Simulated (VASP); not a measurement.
Output of a VASP run:

File OSZICAR:
```
       N       E                     dE             d eps       ncg     rms          rms(c)
DAV:   1     0.607003950356E+03    0.60700E+03   -0.27737E+04  1496   0.228E+03
DAV:   2     0.421287011034E+02   -0.56488E+03   -0.54203E+03  1665   0.542E+02
DAV:   3    -0.246052015163E+02   -0.66734E+02   -0.66360E+02  1698   0.196E+02
DAV:   4    -0.260627121948E+02   -0.14575E+01   -0.14562E+01  1698   0.315E+01
DAV:   5    -0.260764536404E+02   -0.13741E-01   -0.13741E-01  1740   0.295E+00    0.141E+01
DAV:   6    -0.231466785252E+02    0.29298E+01   -0.88839E+00  2354   0.483E+01    0.841E+00
DAV:   7    -0.232710915263E+02   -0.12441E+00   -0.23406E+00  1502   0.109E+01    0.530E+00
DAV:   8    -0.233011565945E+02   -0.30065E-01   -0.77998E-01  2337   0.187E+01    0.201E+00
DAV:   9    -0.232290209797E+02    0.72136E-01   -0.26989E-01  2535   0.160E+01    0.214E-01
DAV:  10    -0.232345884847E+02   -0.55675E-02   -0.61288E-02  2079   0.260E+00    0.258E-01
DAV:  11    -0.232339043724E+02    0.68411E-03   -0.48901E-03  2193   0.145E+00    0.874E-02
DAV:  12    -0.232340363394E+02   -0.13197E-03   -0.15905E-03  1565   0.292E-01    0.350E-02
DAV:  13    -0.232340118783E+02    0.24461E-04   -0.72880E-05  2071   0.148E-01    0.835E-03
DAV:  14    -0.232340119669E+02   -0.88647E-07   -0.11892E-05  1797   0.120E-01    0.674E-03
DAV:  15    -0.232340115907E+02    0.37624E-06   -0.80545E-06  1748   0.515E-02
   1 F= -.24024416E+02 E0= -.24024416E+02  d E =-.240244E+02
       N       E                     dE             d eps       ncg     rms          rms(c)
DAV:   1    -0.232350750819E+02   -0.10631E-02   -0.12166E-01  1488   0.287E+00    0.180E-01
DAV:   2    -0.232350941988E+02   -0.19117E-04   -0.61953E-03  1684   0.630E-01    0.585E-02
DAV:   3    -0.232350480385E+02    0.46160E-04   -0.55568E-05  1949   0.268E-01    0.345E-02
DAV:   4    -0.232350326724E+02    0.15366E-04   -0.55780E-05  2301   0.128E-01    0.892E-03
DAV:   5    -0.232350331573E+02   -0.48488E-06   -0.16984E-05  1877   0.592E-02    0.325E-03
DAV:   6    -0.232350331715E+02   -0.14246E-07   -0.74264E-07   821   0.216E-02
   2 F= -.24024693E+02 E0= -.24024693E+02  d E =-.277484E-03
       N       E                     dE             d eps       ncg     rms          rms(c)
DAV:   1    -0.232362626024E+02   -0.12294E-02   -0.21968E-01  1488   0.385E+00    0.240E-01
DAV:   2    -0.232363031802E+02   -0.40578E-04   -0.11110E-02  1670   0.854E-01    0.784E-02
DAV:   3    -0.232362196671E+02    0.83513E-04   -0.10063E-04  1942   0.356E-01    0.461E-02
DAV:   4    -0.232361924020E+02    0.27265E-04   -0.10145E-04  2294   0.171E-01    0.118E-02
DAV:   5    -0.232361934420E+02   -0.10400E-05   -0.30579E-05  1848   0.795E-02    0.443E-03
DAV:   6    -0.232361934630E+02   -0.21038E-07   -0.13637E-06   812   0.295E-02
   3 F= -.24024855E+02 E0= -.24024855E+02  d E =-.439731E-03
```

OUTCAR:
```
------------------------ aborting loop because EDIFF is reached ----------------------------------------
 Edisp (eV)   -0.78866
  FORCE on cell =-STRESS in cart. coord.  units (eV):
  Direction    XX          YY          ZZ          XY          YZ          ZX
  --------------------------------------------------------------------------------------
  Total      -0.04863    -0.04863    -0.05945    -0.00000     0.00000     0.00000
  in kB      -1.07952    -1.07952    -1.31974    -0.00000     0.00000     0.00000
  external pressure =       -1.16 kB  Pullay stress =        0.00 kB
  volume of cell :       72.17
      direct lattice vectors                 reciprocal lattice vectors
     4.763643181  0.000000000  0.000000000     0.209923364  0.000000000  0.000000000
    -0.000000000  4.763643181  0.000000000    -0.000000000  0.209923364  0.000000000
     0.000000000  0.000000000  3.180341562     0.000000000  0.000000000  0.314431636
 POSITION                                       TOTAL-FORCE (eV/Angst)
 -----------------------------------------------------------------------------------
     -0.00000      0.00000      0.00000         0.000000     -0.000000      0.000000
      2.38182      2.38182      1.59017         0.000000     -0.000000      0.000000
      1.44563      1.44563      0.00000         0.005754      0.005754     -0.000000
      3.82745      0.93619      1.59017         0.005754     -0.005754      0.000000
      0.93619      3.82745      1.59017        -0.005754      0.005754      0.000000
      3.31801      3.31801      0.00000        -0.005754     -0.005754      0.000000
 -----------------------------------------------------------------------------------
    total drift:                                0.000000      0.000000      0.000000
  FREE ENERGIE OF THE ION-ELECTRON SYSTEM (eV)
  ---------------------------------------------------
  free  energy   TOTEN  =       -24.0248553169 eV

  energy  without entropy=      -24.0248553169  energy(sigma->0) =      -24.02485532

 reached required accuracy - stopping structural energy minimisation
```
(Selected blocks of OUTCAR.)

**POSCAR**
```
ZnF2
1
    4.7592631475    -0.0000000000     0.0000000000
    0.0000000000     4.7592631475     0.0000000000
    0.0000000000     0.0000000000     3.1799137233
Zn F
2 4
Direct
  0.0000000000   0.0000000000   0.0000000000
  0.5000000000   0.5000000000   0.5000000000
  0.3027935297   0.3027935297   0.0000000000
  0.8027935297   0.1972064703   0.5000000000
  0.1972064703   0.8027935297   0.5000000000
  0.6972064703   0.6972064703   0.0000000000
```

**Question.** Reconstruct the remaining input files.

**Answer.** Several could match; the one computed here: the input of the run itself, PBE GGA with D3 dispersion (Becke-Johnson damping), plane waves, VASP's PBE PAW potentials (set 64).

File KPOINTS:
```
Automatic mesh
0
Gamma
4 4 6
0 0 0
```

INCAR:
```
ALGO = Normal
EDIFF = 1E-6
EDIFFG = -0.02
ENCUT = 520
GGA = PE
IBRION = 2
ISIF = 3
ISMEAR = 0
IVDW = 12
LASPH = T
LCHARG = F
LMAXMIX = 4
LREAL = F
LWAVE = F
NELM = 100
NSW = 60
PREC = Accurate
SIGMA = 0.05
SYSTEM = ZnF2
```

POTCAR, in this order: Zn F (PBE.64 set). Program: vasp_std.

The compound is ZnF2 in the rutile structure. This run relaxes it. Symmetry was kept, so distortions that lower it aren't found. The start is the result of an earlier pass.
